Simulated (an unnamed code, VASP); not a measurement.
**Ti in two plane-wave programs**

One calculation is typed for both programs; each brings its own data sets. How far apart do they land? The cell is taken from a series of runs on this material, whose earlier steps may have relaxed, scaled, displaced or heated it; both programs get it as it stands.

Program: the unnamed code. Level of theory: plane waves, with VASP 6.6.1 beside it; LDA. Results are calculated unless marked as measured.

## (1) Set-up

The structure is triclinic, space group P-1 (No. 2). The conventional cell has a = 2.740 Å, b = 5.247 Å, c = 6.897 Å, α = 78.02°, β = 82.39°, γ = 79.98°. Nearest to Ti lie 8 Ti at 2.74 to 2.80 Å. Nearest to Ti lie 10 Ti at 2.73 to 3.06 Å. Nearest to Ti lie 8 Ti at 2.68 to 2.74 Å. Nearest to Ti lie 9 Ti at 2.68 to 3.05 Å.

## (2) the unnamed code: single point, LDA, pair 1

The unnamed code runs on its PAW soft_1 files.

A single point takes one fixed geometry, so differences don't come from the geometry; what else differs is listed under the comparison.

input.yaml reads:

```yaml
crystal:
  lattice:
    - [1.5821734396, -1.5821734396, -1.5821734396]
    - [-4.7465203189, -1.5821734396, -1.5821734396]
    - [-1.5821734396, 4.7465203189, -4.7465203189]
  atoms:
    - { symbol: Ti, position: [0.1666663852, 0.8333333751, 0.6666667186] }
    - { symbol: Ti, position: [0.3566108311, 0.6632138558, 0.3290391374] }
    - { symbol: Ti, position: [0.6666669481, 0.3333332916, 0.6666666147] }
    - { symbol: Ti, position: [0.5232769349, 0.4965472726, -0.0042940921] }
    - { symbol: Ti, position: [0.8100558355, 0.1701194775, 0.3376275292] }
    - { symbol: Ti, position: [-0.0232769349, 0.0034527274, 0.0042940921] }
kpoints:
  mp_grid: { grid: [14, 8, 6] }
hamiltonian:
  xc: lda
  pseudopotentials: { kind: paw, paw: { folder: soft_1 }, xc_functional: pbe }
scf:
  occupations: { method: methfessel_paxton, width: 0.2 }
output:
  forces: true
  stress: true
  eigenvalues: true
```

Started as:

```console
$ dft run input.yaml --threads 8 --pin off --max-ram 16384MiB --backend cpu --events-out ev --progress --plain --runs-dir out
```

Numbers of over 12 decimals in the logs are rounded to 6 here.

The log of the run:

```text
Warning: the atoms were moved onto the symmetric positions of the space group found under crystal.symmetry.tolerance 1.0e-5 (fractional; no operation is sought that the atoms, as they stand in a round, miss by more than twice it, and no atom is moved by as much as it), and the run uses the moved positions. Before a round's move an operation carried an atom to 1.93e-6 Å from where it should land, the largest such dist [...]
Engine: dft, x86_64-unknown-linux-gnu
Pseudopotentials: kind: paw
Pseudopotential: Ti, paw, valence charge 12, recommended cutoff 420 eV (normal), soft_1/Ti.paw
Functional definition: SPW92
  exchange = slater_x
  correlation = pw_c
Crystal: 6 atoms, lattice volume = 95.055 Å³
Basis set: ecut = 420 eV, 1859 PW (Γ)
Bands: 44, of which v1, the nominal top of the filled ones, is band 36 counted from 1 (35 counted from 0)
Symmetry: 2 space group operations
Space group: P-1 (ITA 2), of the structure as read, at distance tolerance 4.6e-5 Å
k-points: 340 of 672
Non-local potential: Ti, projectors of the file, l = 0: 3, l = 1: 2, l = 2: 3, l = 3: 1
PAW form: soft (Blöchl's): semilocal exchange-correlation on the pseudo side does not see the compensation charge
PAW frozen core: Ti, regenerated for the run's functional, and the local potential with it (the file was generated under x = pbe(κ = 0.804, μ = 0.219515), c = pbe(β = 0.066725))
PAW one-centre angular grid: Ti, 590 points (default); XC on 64 Gauss nodes
Initial density: superposition of atomic densities (chi_scale 0.1, normalization cell)
Initial wavefunctions: pseudopotential atomic-orbital guess
Functional: x = slater, c = lda
SCF iter   1: F=—  HF=-14702.355972 eV  |F-HF|=—  |Δ(HF+E_count)|=         —  Δρ=5.48e-2  dr2=3.13e0  ethr=3.10e-3  ⟨swp⟩=5.0  Hψ=50245  notcnv=0
preconditioner: auto → Kerker (q_TF=auto, 2.605 Å⁻¹)  [metal: Δε(μ)=0.000 eV  Ē_g=2.706 eV  σ=0.200 eV  W_gap=0.00  n_scr=26 (ndim 8)  ℏωp=18.7 eV  f_vac=0.000  D(μ)=11.75/eV (n_scr^D=160)]
SCF iter   2: F=—  HF=-14701.546615 eV  |F-HF|=—  |Δ(HF+E_count)|=   8.09e-1  S|Δr|=    0.00e0  Δρ=2.50e-2  dr2=6.92e-1  ethr=3.10e-3  ⟨swp⟩=2.0  Hψ=23700  notcnv=0  defer=24
SCF iter   3: F=—  HF=-14701.338861 eV  |F-HF|=—  |Δ(HF+E_count)|=   2.08e-1  S|Δr|=    0.00e0  Δρ=3.93e-3  dr2=1.01e-2  ethr=9.61e-4  ⟨swp⟩=2.6  Hψ=25354  notcnv=0  defer=24
SCF iter   4: F=—  HF=-14701.339879 eV  |F-HF|=—  |Δ(HF+E_count)|=   1.02e-3  S|Δr|=    0.00e0  Δρ=7.82e-4  dr2=8.02e-4  ethr=1.41e-5  ⟨swp⟩=2.0  Hψ=18983  notcnv=0  defer=23
SCF iter   5: F=—  HF=-14701.339782 eV  |F-HF|=—  |Δ(HF+E_count)|=   9.70e-5  S|Δr|=    0.00e0  Δρ=1.51e-4  dr2=1.39e-5  ethr=1.11e-6  ⟨swp⟩=2.0  Hψ=18388  notcnv=0  defer=23
SCF iter   6: F=—  HF=-14701.339783 eV  |F-HF|=—  |Δ(HF+E_count)|=   1.12e-6  S|Δr|=    0.00e0  Δρ=2.56e-5  dr2=3.32e-7  ethr=1.93e-8  ⟨swp⟩=2.5  Hψ=26173  notcnv=0  defer=23
SCF iter   7: F=-14701.339783 eV  HF=-14701.339783 eV  |F-HF|=3.24e-8  |Δ(HF+E_count)|=   4.53e-8  S|Δr|=    0.00e0  Δρ=7.02e-6  dr2=4.15e-8  ethr=1.39e-10  ⟨swp⟩=7.7  Hψ=52984  notcnv=0
SCF 1 converged in 7 iterations: F = -14701.339783 eV  dr2 = 4.15e-8
  greatest PAW one-centre occupation: 0.998 electrons in one spin orbital (limit 2), on the Ti atom at site 0 (counted from 0), in its partial waves of l = 0
SCF converged after 7 iterations
Stability not checked: this state was not tested for a lower state beside it, because cold or Methfessel-Paxton smearing, or corrected tetrahedra, fill the levels in a way that the test cannot read (fill_not_monotonic; see scf.lower_state_search)
Free energy (F): -14701.339783 eV
Harris-Foulkes:  -14701.339783 eV  (|F-HF|=3.24e-8)
Internal energy: -14701.343712 eV  (E = F + TS)
E sigma→0 (E₀):  -14701.340765 eV
Entropy (-TS):   0.003929 eV (0.655 meV/atom)
Fermi energy:    14.192618 eV
Step filling:    the computed levels leave a gap of 0.0003 eV = 0.0 smearing widths at the electron count; against every level under it full and every level over it empty, smearing changes F+E_penalty+E_count by +2.484 meV and its σ→0 estimate by +1.502 meV
--- Per-component energies (eV) ---
  E_band       = -838.738676
  E_kinetic    = 1702.545078
  E_local      = -4966.210058  (includes V_loc(G=0)·N_el)
  E_nonlocal   = 393.139081
  E_hartree    = 1981.381775
  E_xc         = -694.366949
  E_vxc        = -874.970520  (∫ρ·V_xc dr)
  E_paw        = -5967.080001  (= ΣΔE_a)
  E_vpaw       = -1056.013989  (= ΣTr[D̂ρ^β])
  E_aug_tail   = -0.000487  (compensation charges beyond the density's cutoff)
  E_ewald      = -7152.707855
  E_core_change = 1.955704  (= ΣΔE_core)
  E_smearing   = 0.003929  (= −TS)
  E_closure    = -0.000000  (closes the sum)
  Σ components = -14701.339783   (vs F -14701.339783, Δ=0.00e0)
--- Forces (eV/Å), atoms counted from 1 ---
  atom   1  Ti     0.00000000     0.00000000     0.00000000
  atom   2  Ti     0.05642232    -0.08745796    -0.02196943
  atom   3  Ti     0.00000000     0.00000000     0.00000000
  atom   4  Ti     0.12305681    -0.08898902    -0.03620843
  atom   5  Ti    -0.12305681     0.08898902     0.03620843
  atom   6  Ti    -0.05642232     0.08745796     0.02196943
  max |Σ_I F_I| component: 1.39e-17 eV/Å
--- Stress (GPa, compression-positive) ---
        0.023167      -0.398839      -0.206266
       -0.398841       0.120329       0.022714
       -0.206266       0.022714       0.150385
  P = ⅓ Tr σ = 0.0980 GPa (0.980 kbar)
--- Band table (eV; the first three rows and the last of 340) ---
  k-point 0: bands = [... 32 lower, 13.7323, 14.0189, 14.0259, 14.4175, 14.4249, 14.6742, 14.6745, 15.2037, ... 4 higher]
  k-point 1: bands = [... 32 lower, 13.7210, 13.8349, 14.1832, 14.2610, 14.5945, 14.9737, 15.0121, 15.1698, ... 4 higher]
  k-point 2: bands = [... 32 lower, 13.6937, 13.7537, 14.1880, 14.5255, 14.7770, 14.9686, 15.0223, 15.1511, ... 4 higher]
  k-point 339: bands = [... 32 lower, 13.6979, 13.6998, 14.0276, 14.0486, 14.3280, 14.3372, 14.6391, 14.6417, ... 4 higher]
```

Wall time 3.5 s (8 threads of AMD EPYC 9B45 (Zen 5), shared host); peak memory 1.3 GiB.

In the SCF lines HF is the Harris–Foulkes energy and dr2 the Hartree energy of the density residual, in eV; the loop may stop once dr2 is under the threshold and the program's other checks hold. Hψ counts applications of the Hamiltonian.

The run ends at a pressure of 0.10 GPa, with forces up to 0.16 eV/Å.

## (3) VASP: single point, LDA, pair 1

The same cell, functional (in two slightly different forms), mesh and smearing now go to VASP, with its own data sets.

Lines of VASP's logs that name or quote its potential files are left out.

INCAR reads:

```
SYSTEM = Ti
PREC = Accurate
ENCUT = 500
EDIFF = 1E-06
NELM = 120
ISMEAR = 1
SIGMA = 0.2
LREAL = .FALSE.
ALGO = Normal
GGA = PW92
NBANDS = 44
LASPH = .TRUE.
LORBIT = 11
LWAVE = .FALSE.
LCHARG = .FALSE.
ISIF = 2
GGA_COMPAT = .FALSE.
KPAR = 2
```

POSCAR reads:

```
Ti
1.0
    1.5821734396     -1.5821734396     -1.5821734396
   -4.7465203189     -1.5821734396     -1.5821734396
   -1.5821734396      4.7465203189     -4.7465203189
Ti
6
Direct
    0.1666663852      0.8333333751      0.6666667186
    0.3566102682      0.6632139393      0.3290392413
    0.6666663852      0.3333333751      0.6666667186
    0.5232769349      0.4965472726      0.9957059080
    0.8100558355      0.1701194775      0.3376275292
    0.9767225022      0.0034528109      0.0042941960
```

KPOINTS reads:

```
Automatic mesh
0
Gamma
14 8 6
0 0 0
```

PAW data sets: Ti_sv (LDA family, release 64).

Started as:

```console
$ mpirun -np 2 vasp_std
```

The log of the run:

```text
[banner, memory and clock lines left out]
running    2 mpi-ranks, on    1 nodes
 distrk:  each k-point on    1 cores,    2 groups
 distr:  one band on    1 cores,    1 groups

 POSCAR found type information on POSCAR Ti
 POSCAR found :  1 types and       6 ions
|                                                                             |
|               ----> ADVICE to this user running VASP <----                  |
|                                                                             |
|     You enforced a specific xc type in the INCAR file but a different       |
|     [... a line on the potential file left out ...]
|     I HOPE YOU KNOW WHAT YOU ARE DOING!                                     |
|                                                                             |

 LDA part: xc-table for (Slater(with rela. corr.)+PW92), standard interpolation
 POSCAR, INCAR and KPOINTS ok, starting setup
 FFT: planning ... GRIDC
 FFT: planning ... GRID_SOFT
 FFT: planning ... GRID
 WAVECAR not read
 entering main loop
       N       E                     dE             d eps       ncg     rms          rms(c)
DAV:   1     0.978405684313E+03    0.97841E+03   -0.35260E+04 29920   0.202E+03
DAV:   2     0.766524318674E+02   -0.90175E+03   -0.88854E+03 29924   0.620E+02
DAV:   3    -0.397428941433E+02   -0.11640E+03   -0.11282E+03 46928   0.189E+02
DAV:   4    -0.551091025007E+02   -0.15366E+02   -0.15119E+02 44584   0.605E+01
DAV:   5    -0.560138295199E+02   -0.90473E+00   -0.90112E+00 46488   0.128E+01    0.216E+01
DAV:   6    -0.506381775717E+02    0.53757E+01   -0.20912E+01 37940   0.343E+01    0.577E+00
DAV:   7    -0.511910188064E+02   -0.55284E+00   -0.72086E+00 40912   0.211E+01    0.719E+00
DAV:   8    -0.506567001448E+02    0.53432E+00   -0.40260E+00 41196   0.119E+01    0.343E+00
DAV:   9    -0.507920457241E+02   -0.13535E+00   -0.10778E+00 39220   0.866E+00    0.333E+00
DAV:  10    -0.507500300331E+02    0.42016E-01   -0.12230E+00 38616   0.917E+00    0.164E+00
DAV:  11    -0.507279520646E+02    0.22078E-01   -0.19800E-01 38452   0.409E+00    0.575E-01
DAV:  12    -0.507243526670E+02    0.35994E-02   -0.39979E-02 38880   0.199E+00    0.211E-01
DAV:  13    -0.507244472923E+02   -0.94625E-04   -0.42061E-03 38916   0.577E-01    0.122E-01
DAV:  14    -0.507244646210E+02   -0.17329E-04   -0.11931E-03 45680   0.261E-01    0.262E-02
DAV:  15    -0.507244606186E+02    0.40024E-05   -0.14598E-04 39124   0.105E-01    0.182E-02
DAV:  16    -0.507244580303E+02    0.25883E-05   -0.15889E-05 38176   0.340E-02    0.523E-03
DAV:  17    -0.507244577385E+02    0.29176E-06   -0.11307E-06 19304   0.906E-03
   1 F= -.50724458E+02 E0= -.50725809E+02  d E =0.405230E-02
```

From OUTCAR (step 3):

```text
ion  position               nearest neighbor table
   1  0.167  0.833  0.667-   3 2.74   3 2.74   5 2.75   4 2.75   2 2.80   6 2.80
   2  0.357  0.663  0.329-   3 2.73   4 2.74   5 2.74   5 2.75   6 2.77   1 2.80
   3  0.667  0.333  0.667-   4 2.68   5 2.68   2 2.73   6 2.73   1 2.74   1 2.74
   4  0.523  0.497  0.996-   3 2.68   5 2.72   2 2.74   6 2.74   6 2.75   1 2.75
   5  0.810  0.170  0.338-   3 2.68   4 2.72   6 2.74   2 2.74   2 2.75   1 2.75
   6  0.977  0.003  0.004-   3 2.73   5 2.74   4 2.74   4 2.75   2 2.77   1 2.80

  LATTYP: Found a triclinic cell.
 ALAT       =     7.0756947264
 B/A-ratio  =     1.3416407865
 C/A-ratio  =     2.7838821814
 COS(alpha) =     0.0267739776
 COS(beta)  =     0.6825001477
 COS(gamma) =     0.7453559925

 Subroutine GETGRP returns: Found  2 space group operations
 (whereof  1 operations were pure point group operations)

The static configuration has the point symmetry C_1 .
 The point group associated with its full space group is S_2 .

 Found    340 irreducible k-points:

   k-points           NKPTS =    340   k-points in BZ     NKDIM =    340   number of bands    NBANDS=     44

   dimension x,y,z NGX =    20 NGY =   40 NGZ =   50
   dimension x,y,z NGXF=    40 NGYF=   80 NGZF=  100

   ENCUT  =  500.0 eV  36.75 Ry    6.06 a.u.   5.00  9.57 12.57*2*pi/ulx,y,z

   NELECT =      72.0000    total number of electrons

 k-points in reciprocal lattice and weights: Automatic mesh
   0.00000000  0.00000000  0.00000000       0.001
   0.07142857  0.00000000 -0.00000000       0.003
   0.14285714 -0.00000000  0.00000000       0.003
   0.21428571  0.00000000 -0.00000000       0.003
   0.28571429 -0.00000000 -0.00000000       0.003
   0.35714286 -0.00000000  0.00000000       0.003
   0.42857143  0.00000000 -0.00000000       0.003
   0.50000000 -0.00000000  0.00000000       0.001
  -0.00000000  0.12500000  0.00000000       0.003
[...]
0.42857143  0.50000000  0.50000000       0.003
   0.50000000  0.50000000  0.50000000       0.001

 average (electrostatic) potential at core
       1 -71.3117       2 -71.2892       3 -71.2005       4 -71.2333       5 -71.2333
       6 -71.2892

 E-fermi :   8.8357

 k-point     1 :       0.0000    0.0000    0.0000
  band No.  band energies     occupation
    ...
     31       8.2945      2.00088
     32       8.3599      2.00391
     33       8.3736      2.00517
     34       8.6576      2.01954
     35       8.6646      2.00588
     36       9.0674     -0.06944
     37       9.0749     -0.07064
     38       9.3211     -0.00319
     39       9.3211     -0.00319
     40       9.8394     -0.00000
    ...

 k-point     2 :       0.0714    0.0000   -0.0000
  band No.  band energies     occupation
    ...
     31       8.2101      2.00009
     32       8.3548      2.00351
     33       8.5779      2.06975
     34       8.7109      1.86122
     35       8.7536      1.63433
     36       8.9723      0.09252
     37       8.9993      0.01117
     38       9.2118     -0.02308
     39       9.2230     -0.01954
     40       9.8139     -0.00000
    ...

 k-point     3 :       0.1429   -0.0000    0.0000
  band No.  band energies     occupation
    ...
     32       8.4762      2.02905
     33       8.5066      2.04193
     34       8.6754      1.98100
     35       8.8120      1.19968
     36       8.8369      0.99001
     37       9.0587     -0.06661
     38       9.0937     -0.06973
     39       9.2421     -0.01441
     40       9.4199     -0.00029
     41       9.6558     -0.00000
    ...

  Total       -0.1773615     -0.1242508     -0.0996138     -0.2358338      0.0155780     -0.1224276
  in kB       -2.9894854     -2.0942875     -1.6790224     -3.9750543      0.2625727     -2.0635566
  external PRESSURE =      -2.2542651 kB  Pullay stress =       0.0000000 kB

  energy-cutoff  :      500.00
  volume of cell :       95.05
      direct lattice vectors                 reciprocal lattice vectors
     1.582173440 -1.582173440 -1.582173440     0.158010490 -0.210680653 -0.263350816
    -4.746520319 -1.582173440 -1.582173440    -0.158010490 -0.105340326 -0.052670163
    -1.582173440  4.746520319 -4.746520319     0.000000000  0.105340326 -0.105340326

 POSITION                                       TOTAL-FORCE (eV/Angst)
 -----------------------------------------------------------------------------------
     -4.74652      1.58217     -4.74652        -0.000000     -0.000000     -0.000000
     -3.10434     -0.05175     -3.17533         0.056315     -0.086848     -0.022029
     -1.58217      1.58217     -4.74652        -0.000000     -0.000000     -0.000000
     -3.10434      3.11260     -6.33968         0.121789     -0.087913     -0.036242
     -0.06001      0.05175     -3.15336        -0.121789      0.087913      0.036242
      1.52216     -1.53042     -1.57119        -0.056315      0.086848      0.022029
 -----------------------------------------------------------------------------------
    total drift:                               -0.039180     -0.019520      0.039053

  FREE ENERGIE OF THE ION-ELECTRON SYSTEM (eV)
  ---------------------------------------------------
  free  energy   TOTEN  =       -50.7244577385 eV

  energy  without entropy=      -50.7285100393  energy(sigma->0) =      -50.72580851

 total charge
# of ion       s       p       d       tot
------------------------------------------
    1        2.263   6.122   2.007  10.391
    2        2.264   6.121   2.016  10.401
    3        2.266   6.120   2.044  10.430
    4        2.266   6.120   2.035  10.421
    5        2.266   6.120   2.035  10.421
    6        2.264   6.121   2.016  10.401
--------------------------------------------------
tot         13.588  36.724  12.154  62.466

[... 3 further parts left out ...]
```

The run ends at a pressure of -0.23 GPa, with forces up to 0.15 eV/Å.

## (4) Differences

Known differences besides the potentials themselves: the cutoff is 420 eV in the unnamed code and 500 eV in VASP; VASP's log shows a relativistic correction to its local exchange, the unnamed code's none. Total energies have different zeros and are not compared.

Both answers:

```
      quantity  unnamed  VASP  difference
pressure (GPa)    0.10  -0.23       +0.32
```

Forces (eV/Å; atoms numbered as in POSCAR):

```
atom        unnamed x, y, z           VASP x, y, z
 Ti1    0.000, 0.000, 0.000    0.000, 0.000, 0.000
 Ti2  0.056, -0.087, -0.022  0.056, -0.087, -0.022
 Ti3    0.000, 0.000, 0.000    0.000, 0.000, 0.000
 Ti4  0.123, -0.089, -0.036  0.122, -0.088, -0.036
 Ti5   -0.123, 0.089, 0.036   -0.122, 0.088, 0.036
 Ti6   -0.056, 0.087, 0.022   -0.056, 0.087, 0.022
```

The forces differ by 0.6 meV/Å r.m.s., which is 0.9 % of the r.m.s. force of 0.062 eV/Å (both taken over all components).

(Part 1 of 2 ends here.)

[Lines on the potential files, build, host, timing and source positions are cut from VASP's logs without a mark.]

[Logs are printed without paths, hosts, clocks, repeated set-up lines and the standing remarks that a program may print on its own settings, such as how far it seeks lower states.]

[Hosts, paths, dates, database ids (printed as entryN), source tags and the programs' standing remarks are cut or masked in the printed files.]

[VASP runs that did not converge can be left out without a line of their own.]
